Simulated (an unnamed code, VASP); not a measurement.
# LiH27C23N18: VASP beside the unnamed code, part 2 of 3

One calculation is typed for both programs; each brings its own data sets. How far apart do they land? Of the first pair: The structure shown is frame 67 of the unnamed code's trajectory.

VASP 6.6.1 and the unnamed code.

So far: Starting point; the unnamed code: dynamics, LDA.

**3. VASP: single point, LDA, pair 1**

Level of this step: LDA; plane waves and PAW (C, N, H, Li_sv) (VASP).

The same cell, functional (in two slightly different forms) and mesh now go to VASP, with its own data sets.

Lines of VASP's logs that name or quote its potential files are left out.

File INCAR:

```
SYSTEM = LiH27C23N18
PREC = Accurate
ENCUT = 650
EDIFF = 1E-06
NELM = 120
ISMEAR = 0
SIGMA = 0.01
LREAL = Auto
ALGO = Normal
GGA = PW92
NBANDS = 160
LORBIT = 11
LWAVE = .FALSE.
LCHARG = .FALSE.
ISIF = 2
LASPH = .TRUE.
GGA_COMPAT = .FALSE.
EFERMI = MIDGAP
NCORE = 2
```

File POSCAR:

```
LiH27C23N18
1.0
    9.2143500000      0.0000000000      0.0000000000
    0.0000000000      9.2143500000      0.0000000000
    0.0000000000      0.0000000000      9.2143500000
C N H Li
23 18 27 1
Direct
    0.6114375946      0.3607091113      0.9151920646
    0.4118575917      0.2831778693      0.0634011081
    0.3441479866      0.1561260425      0.0913357969
    0.2937049276      0.9415639736      0.9372012133
    0.4703641603      0.1422672245      0.8794651820
    0.3474254831      0.6512233636      0.3130660329
    0.5335265103      0.8196237391      0.1751290107
    0.5954516596      0.9463065762      0.2204387721
    0.5924237738      0.1049015937      0.4351473517
    0.4616386397      0.8704574929      0.4067134415
    0.9695746309      0.3117203058      0.1831925204
    0.9420740475      0.0536445870      0.0910319230
    0.9585592039      0.9207486149      0.1595771812
    0.9645932703      0.8318980720      0.4199428066
    0.9606646155      0.0886117849      0.3348147183
    0.2816476474      0.5745386272      0.8908821566
    0.1836808890      0.5369885016      0.6645069918
    0.6790603786      0.5006538714      0.3404255319
    0.7453808462      0.4042173349      0.5565015438
    0.6530466067      0.8508901876      0.7728380190
    0.8283601122      0.6816650116      0.8715753146
    0.1427555932      0.1848963844      0.7396398010
    0.2301735879      0.1988637289      0.5099762870
    0.4851563051      0.2722058528      0.9327082214
    0.3814485015      0.0733204187      0.9683482828
    0.4441116302      0.7796209174      0.2948010440
    0.5481124550      0.9759451291      0.3577246360
    0.9447872069      0.1548779892      0.2091194713
    0.9555204654      0.9446135647      0.3057947658
    0.2444339536      0.6102220992      0.0152588083
    0.3204241211      0.5408845985      0.7444475194
    0.0931915979      0.5094445078      0.5777510079
    0.7151453982      0.5229234835      0.2190930451
    0.6353242497      0.4838105781      0.4881407804
    0.8364344745      0.3493138420      0.6338699963
    0.5442923266      0.8882015552      0.7149283455
    0.7929262509      0.8188423492      0.8226516249
    0.8990324874      0.5838936007      0.9162447704
    0.0938753140      0.2458339438      0.8387460863
    0.2005892982      0.1029481190      0.6298111098
    0.2622539843      0.2520416524      0.3957848356
    0.5796936300      0.4639176936      0.9470228502
    0.6995718635      0.3191760678      0.9923000537
    0.6596667155      0.3670687569      0.8092811756
    0.4234265032      0.3781927103      0.1355602945
    0.2711422944      0.1278006588      0.1799692870
    0.2814197420      0.8837736791      0.0412128908
    0.1786561179      0.9804055631      0.9071394076
    0.3354007608      0.8637831209      0.8655846587
    0.5226413149      0.0943745354      0.7838642986
    0.2267875650      0.6870479198      0.3045684177
    0.3585168786      0.5613418201      0.2398541406
    0.3671230201      0.6134995957      0.4208978387
    0.5398101874      0.7350599880      0.0902396805
    0.6812851693      0.0185145995      0.1817165617
    0.7097733427      0.1240130883      0.4446976727
    0.5427838100      0.2025753309      0.3870918730
    0.5557310065      0.0796366537      0.5454101483
    0.4453705362      0.8476561016      0.5205576085
    0.0868536576      0.3196969944      0.1732406518
    0.9134122320      0.3598843109      0.0858443623
    0.9347919278      0.3791694477      0.2726074004
    0.9325888424      0.0933652401      0.9796458784
    0.9744583177      0.8110175976      0.1247944782
    0.9897930945      0.7243918453      0.3772810887
    0.0454182878      0.8637397103      0.5000786816
    0.8601257821      0.8232051094      0.4796106074
    0.9602413627      0.1518935139      0.4355814572
    0.9757606342      0.4271489579      0.7558970519
```

File KPOINTS:

```
Automatic mesh
0
Gamma
1 1 1
0 0 0
```

PAW data sets: C, N, H and Li_sv (LDA family, release 64).

The run is started by

```sh
mpirun -np 8 vasp_gam
```

Numbers of over 12 decimals in the logs are rounded to 6 here.

Log:

```text
[banner, memory and clock lines left out]
running    8 mpi-ranks, on    1 nodes
[...]
|                                                                             |
|               ----> ADVICE to this user running VASP <----                  |
|                                                                             |
|     You enforced a specific xc type in the INCAR file but a different       |
|     [... a line on the potential file left out ...]
|     I HOPE YOU KNOW WHAT YOU ARE DOING!                                     |
|                                                                             |

 LDA part: xc-table for (Slater(with rela. corr.)+PW92), standard interpolation
 POSCAR, INCAR and KPOINTS ok, starting setup
[...]
entering main loop
       N       E                     dE             d eps       ncg     rms          rms(c)
DAV:   1     0.171528670669E+04    0.17153E+04   -0.12540E+05   320   0.148E+03
DAV:   2    -0.322976462537E+03   -0.20383E+04   -0.19203E+04   408   0.313E+02
DAV:   3    -0.517079050496E+03   -0.19410E+03   -0.19177E+03   416   0.100E+02
DAV:   4    -0.522802785713E+03   -0.57237E+01   -0.56914E+01   448   0.172E+01
[...]
DAV:  16    -0.482098053215E+03    0.16689E-04   -0.29823E-05   408   0.201E-02    0.833E-03
DAV:  17    -0.482098052742E+03    0.47330E-06   -0.11302E-05   416   0.107E-02    0.507E-03
DAV:  18    -0.482098053483E+03   -0.74161E-06   -0.41628E-06   384   0.564E-03
   1 F= -.48209805E+03 E0= -.48209805E+03  d E =0.000000E+00
```

From OUTCAR (step 3):

```text
 POSITION                                       TOTAL-FORCE (eV/Angst)
 -----------------------------------------------------------------------------------
      5.63400      3.32370      8.43290         1.312399     -1.510566      0.794021
      3.79500      2.60930      0.58420         0.121104      0.673043      0.657225
      3.17110      1.43860      0.84160         0.943498      0.246557     -2.281704
      2.70630      8.67590      8.63570        -1.591835      2.057303      1.939395
      4.33410      1.31090      8.10370        -0.979797     -0.875463     -0.150994
      3.20130      6.00060      2.88470        -1.243108      2.051959      0.107281
      4.91610      7.55230      1.61370        -1.499799     -0.892230      1.876043
      5.48670      8.71960      2.03120         0.271578     -0.032748     -0.123866
      5.45880      0.96660      4.00960        -0.478450     -0.463973      0.561626
      4.25370      8.02070      3.74760         0.632354      0.172549     -1.788402
      8.93400      2.87230      1.68800        -0.251761     -0.638956     -0.486780
      8.68060      0.49430      0.83880         0.381000      0.204037      2.579841
      8.83250      8.48410      1.47040        -0.708682      1.344818     -0.006835
      8.88810      7.66540      3.86950        -0.665811      0.749841     -0.171413
[...]
-----------------------------------------------------------------------------------
    total drift:                               -0.001188     -0.005245      0.003778

  FREE ENERGIE OF THE ION-ELECTRON SYSTEM (eV)
  ---------------------------------------------------
  free  energy   TOTEN  =      -482.0980534832 eV

  energy  without entropy=     -482.0980534832  energy(sigma->0) =     -482.09805348

[... 2 further parts left out ...]
```

The run ends at a pressure of -5.66 GPa, with forces up to 5.8 eV/Å.

**4. Comparison**

Known differences besides the potentials themselves: fixed occupations in the unnamed code, narrow Gaussian smearing in VASP; the cutoff is 420 eV in the unnamed code and 650 eV in VASP (PREC = Accurate, projectors in real space); VASP's log shows a relativistic correction to its local exchange, the unnamed code's none. Total energies have different zeros and are not compared.

Forces on 10 of the 69 atoms, those with the largest forces and the largest differences (eV/Å; atoms numbered as in POSCAR):

```csv
atom,"unnamed code x, y, z","VASP x, y, z"
C17,"4.111, -0.706, 1.288","4.262, -0.657, 1.426"
C22,"1.455, -2.022, -2.735","1.549, -2.146, -2.916"
N30,"1.992, -1.621, -5.365","1.956, -1.583, -5.235"
N31,"-5.203, 0.996, 1.969","-5.168, 0.987, 1.941"
N32,"0.462, 0.755, 0.839","0.286, 0.704, 0.671"
N33,"-0.865, -0.234, 1.435","-0.800, -0.192, 1.207"
N34,"4.155, -2.103, -2.175","4.120, -2.086, -2.168"
N35,"-3.173, 0.956, -2.513","-3.058, 0.886, -2.413"
N39,"-0.544, 0.531, 0.763","-0.656, 0.673, 0.984"
N40,"-0.420, 4.663, -1.226","-0.413, 4.631, -1.231"
```

The forces differ by 62 meV/Å r.m.s., which is 4.8 % of the r.m.s. force of 1.292 eV/Å (both taken over all components).

**5. The unnamed code: dynamics, LDA**

One frame of this run of dynamics is then solved in both programs, so the motion causes no difference.

The structure compared here is frame 134 of the unnamed code's trajectory.

This is the run of step 2 again, met here at its other cell.

**6. VASP: single point, LDA, pair 2**

The same cell, functional (in two slightly different forms) and mesh now go to VASP, with its own data sets.

INCAR is that of step 3.

File POSCAR:

```
LiH27C23N18
1.0
    9.2143500000      0.0000000000      0.0000000000
    0.0000000000      9.2143500000      0.0000000000
    0.0000000000      0.0000000000      9.2143500000
C N H Li
23 18 27 1
Direct
    0.6153771020      0.3823492704      0.8987503188
    0.4237086718      0.2927281903      0.0748289353
    0.3343480549      0.1754437372      0.0936257034
    0.3062288713      0.9388399616      0.9433763640
    0.4749765312      0.1498423654      0.8902309984
    0.3560207719      0.6521458377      0.3118613901
    0.5272428332      0.8118641033      0.1824979516
    0.5836005795      0.9500507361      0.2064931330
    0.5887772876      0.1205619496      0.4206699333
    0.4698866442      0.8832636051      0.4102731066
    0.9799714576      0.3185357622      0.1758018743
    0.9400771623      0.0538724924      0.0850629724
    0.9273253132      0.9184044452      0.1524904090
    0.9588522251      0.8469615328      0.4152870251
    0.9505825153      0.0943311248      0.3248194392
    0.2704260203      0.5912082784      0.8997270562
    0.1938281051      0.5166072485      0.6593302837
    0.6804278110      0.4905717712      0.3216721744
    0.7572644842      0.4065615046      0.5589759451
    0.6695317630      0.8341988312      0.7668256578
    0.8437165942      0.6653317923      0.8650745848
    0.1404114235      0.1918963356      0.7468676575
    0.2239875846      0.1883909337      0.4995360497
    0.5172367014      0.2743004119      0.9582119195
    0.3644749765      0.0870924156      0.9725591062
    0.4590665647      0.7790023170      0.3070645244
    0.5580534709      0.9855280079      0.3483805152
    0.9559328656      0.1608903504      0.1937846945
    0.9422911003      0.9506150732      0.2993265938
    0.3006397630      0.6226592218      0.0261548563
    0.2869437345      0.5431202418      0.7678675110
    0.0941683353      0.5184521968      0.5736487110
    0.6583209885      0.5195049027      0.1946529055
    0.6612077900      0.4518170028      0.4680308432
    0.8208500871      0.3406100268      0.6591674942
    0.5815060205      0.9146711380      0.7183252210
    0.7445017825      0.7647310988      0.8595397396
    0.9046758589      0.5551449641      0.8909364198
    0.0952210411      0.2113768199      0.8722807360
    0.1857754481      0.1380021380      0.6280963931
    0.2549827172      0.2327131051      0.3830112813
    0.5504132142      0.4690835490      0.8623180148
    0.6649953605      0.4450015465      0.9929186541
    0.6832820546      0.3375604356      0.8140563360
    0.4237195244      0.3978902473      0.1267913635
    0.2477548606      0.1669135642      0.1772561277
    0.2443796904      0.9223548053      0.0421136597
    0.2295766929      0.9497143043      0.8438251206
    0.3893817795      0.8610156983      0.9284648402
    0.5304118033      0.0861590888      0.8019556453
    0.2371843917      0.6960990195      0.2967653714
    0.3681323154      0.5967214182      0.2106605458
    0.3733090234      0.5934439217      0.4109893807
    0.5005019345      0.7353421565      0.0997791488
    0.6434637278      0.0320803963      0.1462392898
    0.6893486790      0.1753243582      0.3844329768
    0.4914182769      0.1905071980      0.4226451133
    0.5990004721      0.0962628943      0.5369342384
    0.4547689202      0.8836651527      0.5306831193
    0.0991605485      0.3314395481      0.1670655011
    0.9299407989      0.3620005752      0.0747963774
    0.9498662412      0.3750780033      0.2748756016
    0.9614351528      0.0734723556      0.9709746211
    0.9350089806      0.8006750341      0.1380129906
    0.9945139918      0.7412025808      0.3777477521
    0.0367578831      0.8954402644      0.4900725499
    0.8532669152      0.8319957458      0.4728385616
    0.9531220325      0.1525012616      0.4316636551
    0.9784412357      0.3976406366      0.7896596070
```

KPOINTS is that of step 3.

The run is started by

```sh
mpirun -np 8 vasp_gam
```

Log:

```text
[banner, memory and clock lines left out]
running    8 mpi-ranks, on    1 nodes
[...]
[... a notice as in an earlier step ...]

 LDA part: xc-table for (Slater(with rela. corr.)+PW92), standard interpolation
 POSCAR, INCAR and KPOINTS ok, starting setup
[...]
entering main loop
       N       E                     dE             d eps       ncg     rms          rms(c)
DAV:   1     0.173013414977E+04    0.17301E+04   -0.12547E+05   320   0.148E+03
DAV:   2    -0.317775639028E+03   -0.20479E+04   -0.19258E+04   400   0.315E+02
DAV:   3    -0.518068991299E+03   -0.20029E+03   -0.19792E+03   416   0.102E+02
DAV:   4    -0.524014767099E+03   -0.59458E+01   -0.59149E+01   448   0.174E+01
[...]
DAV:  17    -0.483545499032E+03   -0.41229E-06   -0.11848E-05   416   0.112E-02    0.474E-03
DAV:  18    -0.483545500115E+03   -0.10826E-05   -0.44140E-06   360   0.579E-03    0.267E-03
DAV:  19    -0.483545500226E+03   -0.11135E-06   -0.60741E-07   264   0.247E-03
   1 F= -.48354550E+03 E0= -.48354550E+03  d E =0.000000E+00
```

Parts of OUTCAR (step 6):

```text
 POSITION                                       TOTAL-FORCE (eV/Angst)
 -----------------------------------------------------------------------------------
      5.67030      3.52310      8.28140        -0.238679     -0.135936      2.495448
      3.90420      2.69730      0.68950         0.633222      0.180364     -0.062454
      3.08080      1.61660      0.86270         0.702068      0.044043     -2.172877
      2.82170      8.65080      8.69260        -1.650724      3.248540     -0.623723
      4.37660      1.38070      8.20290        -0.866722     -0.542506      1.926382
      3.28050      6.00910      2.87360        -0.796288      2.786616      0.393884
      4.85820      7.48080      1.68160         0.021704      2.110254      1.088127
      5.37750      8.75410      1.90270         0.453433     -0.304327      0.238482
      5.42520      1.11090      3.87620        -0.161885     -0.023173      0.689170
      4.32970      8.13870      3.78040         1.839369      0.120963     -1.029379
      9.02980      2.93510      1.61990         0.718034     -1.099221     -0.659428
      8.66220      0.49640      0.78380         0.171868     -0.921828      1.199952
      8.54470      8.46250      1.40510         1.148005      2.092022      1.927135
      8.83520      7.80420      3.82660        -1.095087      0.497872      0.423840
[...]
-----------------------------------------------------------------------------------
    total drift:                                0.005707     -0.004930      0.007002

  FREE ENERGIE OF THE ION-ELECTRON SYSTEM (eV)
  ---------------------------------------------------
  free  energy   TOTEN  =      -483.5455002261 eV

  energy  without entropy=     -483.5455002261  energy(sigma->0) =     -483.54550023

[... 2 parts as in an earlier step ...]
```

The run ends at a pressure of -5.30 GPa, with forces up to 5.6 eV/Å.

**7. Side by side**

Forces on 10 of the 69 atoms, those with the largest forces and the largest differences (eV/Å; atoms numbered as in POSCAR):

| atom | unnamed code x, y, z | VASP x, y, z |
| --- | --- | --- |
| C19 | 1.664, -3.060, 3.188 | 1.631, -3.031, 3.158 |
| C22 | -1.433, 0.122, 4.019 | -1.408, 0.088, 3.961 |
| N30 | -1.623, -0.730, -4.823 | -1.596, -0.696, -4.695 |
| N33 | 1.089, -0.721, 4.252 | 1.064, -0.685, 4.092 |
| N34 | 1.334, 1.225, -3.506 | 1.326, 1.236, -3.526 |
| N35 | -2.195, 2.877, -4.439 | -2.136, 2.828, -4.357 |
| N36 | 0.557, -0.616, -0.720 | 0.428, -0.493, -0.803 |
| N38 | 0.241, 1.525, -0.125 | 0.342, 1.354, -0.095 |
| N39 | 1.428, 0.133, -4.818 | 1.388, 0.157, -4.709 |
| N41 | -0.275, -0.660, 1.177 | -0.224, -0.586, 0.984 |

The forces differ by 49 meV/Å r.m.s., which is 3.9 % of the r.m.s. force of 1.250 eV/Å (both taken over all components).

**8. The unnamed code: dynamics, LDA**

One frame of this run of dynamics is then solved in both programs, so the motion causes no difference.

The structure compared here is frame 200 of the unnamed code's trajectory.

This is the run of step 2 again, met here at its other cell.

(Part 2 of 3 ends here.)

[Lines on the potential files, build, host, timing and source positions are cut from VASP's logs without a mark.]

[Logs are printed without paths, hosts, clocks, repeated set-up lines and the standing remarks that a program may print on its own settings, such as how far it seeks lower states.]

[Hosts, paths, dates, database ids (printed as entryN), source tags and the programs' standing remarks are cut or masked in the printed files.]

[VASP runs that did not converge can be left out without a line of their own.]
